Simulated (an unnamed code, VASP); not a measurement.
# Cross-check of CdS between VASP and the unnamed code

One calculation is typed for both programs; each brings its own data sets. How far apart do they land? The cell is taken from a series of runs on this material, whose earlier steps may have relaxed, scaled, displaced or heated it; both programs get it as it stands.

Program: the unnamed code. Level of theory: plane waves, with VASP 6.6.1 beside it; HSE06. Results are calculated unless marked as measured.

### 1. The structure

It takes space group P6_3mc (No. 186, hexagonal). Conventional cell: a = 4.248 Å, b = 4.248 Å, c = 6.517 Å, α = 90.00°, β = 90.00°, γ = 120.00°. Nearest to Cd lie 4 S at 2.54 to 2.55 Å. S has 4 Cd at 2.54 to 2.55 Å nearest. Farther neighbours and most contacts between anions are not listed.

Structure file:

```xyz
4
Lattice="4.2480 0.0000 0.0000 -2.1240 3.6789 0.0000 0.0000 0.0000 6.5171" Properties=species:S:1:pos:R:3 pbc="T T T"
Cd    0.0000    2.4526    0.0444
Cd    2.1240    1.2263    3.3030
S     2.1240    1.2263    0.7595
S     0.0000    2.4526    4.0180
```

### 2. VASP: single point, HSE06

With cell and atoms fixed, the geometry can't cause a difference; cores, projectors, grids and the points listed under the comparison can.

Lines of VASP's logs that name or quote its potential files are left out.

The run reads the wave functions of an earlier VASP run, which isn't shown here.

The input, INCAR:

```
SYSTEM = CdS
PREC = Accurate
ENCUT = 400
EDIFF = 1E-06
NELM = 100
ISMEAR = -1
SIGMA = 0.02
LREAL = .FALSE.
ALGO = Normal
LHFCALC = .TRUE.
AEXX = 0.25
GGA = PE
HFSCREEN = 0.208
LASPH = .TRUE.
NBANDS = 24
PRECFOCK = Fast
LORBIT = 11
LWAVE = .FALSE.
LCHARG = .FALSE.
KPAR = 8
ISIF = 2
```

The input, POSCAR:

```
CdS
1.0
    4.2479733800      0.0000000000      0.0000000000
   -2.1239866900      3.6788528617      0.0000000000
    0.0000000000      0.0000000000      6.5171149323
Cd S
2 2
Direct
    0.3333333333      0.6666666667      0.0068176802
    0.6666666667      0.3333333333      0.5068176802
    0.6666666667      0.3333333333      0.1165353198
    0.3333333333      0.6666666667      0.6165353198
```

The input, KPOINTS:

```
Automatic mesh
0
Gamma
5 5 3
0 0 0
```

PAW data sets: Cd and S (PBE family, release 64).

On the command line:

```bash
mpirun -np 8 vasp_std
```

Numbers of over 12 decimals in the logs are rounded to 6 here.

What it wrote:

```text
[banner, memory and clock lines left out]
running    8 mpi-ranks, on    1 nodes
 distrk:  each k-point on    1 cores,    8 groups
 distr:  one band on    1 cores,    1 groups

 POSCAR found type information on POSCAR CdS
 POSCAR found :  2 types and       4 ions
|                                                                             |
|           W    W    AA    RRRRR   N    N  II  N    N   GGGG   !!!           |
|           W    W   A  A   R    R  NN   N  II  NN   N  G    G  !!!           |
|           W    W  A    A  R    R  N N  N  II  N N  N  G       !!!           |
|           W WW W  AAAAAA  RRRRR   N  N N  II  N  N N  G  GGG   !            |
|           WW  WW  A    A  R   R   N   NN  II  N   NN  G    G                |
|           W    W  A    A  R    R  N    N  II  N    N   GGGG   !!!           |
|                                                                             |
|     For optimal performance we recommend to set                             |
|       NCORE = 2 up to number-of-cores-per-socket                            |
|     NCORE specifies how many cores store one orbital (NPAR=cpu/NCORE).      |
|     This setting can greatly improve the performance of VASP for DFT.       |
|     The default, NCORE=1 might be grossly inefficient on modern             |
|     multi-core architectures or massively parallel machines. Do your        |
|     Unfortunately you need to use the default for GW and RPA                |
|     calculations (for HF NCORE is supported but not extensively tested      |
|     yet).                                                                   |
|                                                                             |

 LDA part: xc-table for (Slater+PW92), standard interpolation
 found WAVECAR, reading the header
 POSCAR, INCAR and KPOINTS ok, starting setup
 FFT: planning ... GRIDC
 FFT: planning ... GRID_SOFT
 FFT: planning ... GRID
 reading WAVECAR
 the WAVECAR file was read successfully
 initial charge from wavefunction
 entering main loop
       N       E                     dE             d eps       ncg     rms          rms(c)
DAV:   1    -0.152020265219E+02   -0.15202E+02   -0.80985E-01   488   0.736E+00    0.237E+00
DAV:   2    -0.152092548905E+02   -0.72284E-02   -0.84389E-02   544   0.317E+00    0.134E+00
DAV:   3    -0.152073211276E+02    0.19338E-02   -0.73259E-03   568   0.878E-01    0.861E-01
DAV:   4    -0.152069726404E+02    0.34849E-03   -0.88962E-04   592   0.243E-01    0.524E-01
DAV:   5    -0.152068960687E+02    0.76572E-04   -0.13430E-04   576   0.747E-02    0.314E-01
DAV:   6    -0.152068705430E+02    0.25526E-04   -0.17587E-05   576   0.309E-02    0.183E-01
DAV:   7    -0.152068598690E+02    0.10674E-04   -0.40892E-06   560   0.158E-02    0.105E-01
DAV:   8    -0.152068559607E+02    0.39083E-05   -0.20274E-06   528   0.103E-02    0.606E-02
DAV:   9    -0.152068546361E+02    0.13245E-05   -0.77562E-07   384   0.651E-03    0.356E-02
DAV:  10    -0.152068541369E+02    0.49923E-06   -0.30732E-07   360   0.423E-03
   1 F= -.15206854E+02 E0= -.15206854E+02  d E =-.843149E-12
```

Parts of OUTCAR (step 2):

```text
ion  position               nearest neighbor table
   1  0.333  0.667  0.007-   4 2.54   3 2.55   3 2.55   3 2.55
   2  0.667  0.333  0.507-   3 2.54   4 2.55   4 2.55   4 2.55
   3  0.667  0.333  0.117-   2 2.54   1 2.55   1 2.55   1 2.55
   4  0.333  0.667  0.617-   1 2.54   2 2.55   2 2.55   2 2.55

  LATTYP: Found a hexagonal cell.
 ALAT       =     4.2479733800
 C/A-ratio  =     1.5341703795

 Subroutine GETGRP returns: Found 12 space group operations
 (whereof  6 operations were pure point group operations)

The static configuration has the point symmetry C_3v.
 The point group associated with its full space group is C_6v.

 Found     10 irreducible k-points:

   k-points           NKPTS =     10   k-points in BZ     NKDIM =     75   number of bands    NBANDS=     24

   dimension x,y,z NGX =    28 NGY =   28 NGZ =   48
   dimension x,y,z NGXF=    56 NGYF=   56 NGZF=   96

   ENCUT  =  400.0 eV  29.40 Ry    5.42 a.u.   6.93  6.93 10.63*2*pi/ulx,y,z

   NELECT =      36.0000    total number of electrons

 k-points in reciprocal lattice and weights: Automatic mesh
   0.00000000  0.00000000  0.00000000       0.013
   0.20000000  0.00000000  0.00000000       0.080
   0.40000000  0.00000000  0.00000000       0.080
   0.20000000  0.20000000  0.00000000       0.080
   0.40000000  0.20000000  0.00000000       0.080
   0.00000000  0.00000000  0.33333333       0.027
   0.20000000  0.00000000  0.33333333       0.160
   0.40000000  0.00000000  0.33333333       0.160
   0.20000000  0.20000000  0.33333333       0.160
   0.40000000  0.20000000  0.33333333       0.160

  exchange ACFDT corr.  =         0.00000000  see jH, gK, PRB 81, 115126

 average (electrostatic) potential at core
       1 -33.0020       2 -33.0020       3 -85.6883       4 -85.6883

 E-fermi :   0.9561

 k-point     1 :       0.0000    0.0000    0.0000
  band No.  band energies     occupation
    ...
     14      -0.4701      2.00000
     15      -0.4701      2.00000
     16       0.3839      2.00000
     17       0.3839      2.00000
     18       0.4865      2.00000
     19       2.6347      0.00000
     20       3.8691      0.00000
     21       7.8247      0.00000
     22       7.8247      0.00000
     23       9.0730      0.00000
    ...

 k-point     2 :       0.2000    0.0000    0.0000
  band No.  band energies     occupation
    ...
     14      -1.7107      2.00000
     15      -1.0907      2.00000
     16      -0.9172      2.00000
     17       0.1152      2.00000
     18       0.1753      2.00000
     19       4.0717      0.00000
     20       4.9739      0.00000
     21       7.1046      0.00000
     22       8.2933      0.00000
     23       8.4470      0.00000
    ...

 k-point     3 :       0.4000    0.0000    0.0000
  band No.  band energies     occupation
    ...
     14      -2.8809      2.00000
     15      -2.3017      2.00000
     16      -1.5330      2.00000
     17      -0.5877      2.00000
     18      -0.3196      2.00000
     19       5.1079      0.00000
     20       5.2151      0.00000
     21       6.9241      0.00000
     22       8.0739      0.00000
     23       8.7470      0.00000
    ...

  Total       -0.6967749     -0.6967749      1.0519406      0.0000000      0.0000000      0.0000000
  in kB      -10.9610844    -10.9610844     16.5482559      0.0000000      0.0000000      0.0000000
  external PRESSURE =      -1.7913043 kB  Pullay stress =       0.0000000 kB

  energy-cutoff  :      400.00
  volume of cell :      101.85
      direct lattice vectors                 reciprocal lattice vectors
     4.247973380  0.000000000  0.000000000     0.235406372  0.135911932  0.000000000
    -2.123986690  3.678852862  0.000000000     0.000000000  0.271823864  0.000000000
     0.000000000  0.000000000  6.517114932     0.000000000  0.000000000  0.153442131

 POSITION                                       TOTAL-FORCE (eV/Angst)
 -----------------------------------------------------------------------------------
     -0.00000      2.45257      0.04443        -0.000000      0.000000      0.015864
      2.12399      1.22628      3.30299         0.000000     -0.000000      0.015864
      2.12399      1.22628      0.75947        -0.000000      0.000000     -0.015864
     -0.00000      2.45257      4.01803        -0.000000     -0.000000     -0.015864
 -----------------------------------------------------------------------------------
    total drift:                                0.000024     -0.000002     -0.000668

  FREE ENERGIE OF THE ION-ELECTRON SYSTEM (eV)
  ---------------------------------------------------
  free  energy   TOTEN  =       -15.2068541369 eV

  energy  without entropy=      -15.2068541369  energy(sigma->0) =      -15.20685414

 total charge
# of ion       s       p       d       tot
------------------------------------------
    1        0.391   0.304   9.604  10.300
    2        0.391   0.304   9.604  10.300
    3        1.314   2.421   0.000   3.735
    4        1.314   2.421   0.000   3.735
--------------------------------------------------
tot          3.410   5.451  19.208  28.069

[... 3 further parts left out ...]
```

The run ends at a pressure of -0.18 GPa, with forces up to 0.016 eV/Å.

[end of part 1 of 2]

[Lines on the potential files, build, host, timing and source positions are cut from VASP's logs without a mark.]

[Logs are printed without paths, hosts, clocks, repeated set-up lines and the standing remarks that a program may print on its own settings, such as how far it seeks lower states.]

[Hosts, paths, dates, database ids (printed as entryN), source tags and the programs' standing remarks are cut or masked in the printed files.]

[VASP runs that did not converge can be left out without a line of their own.]
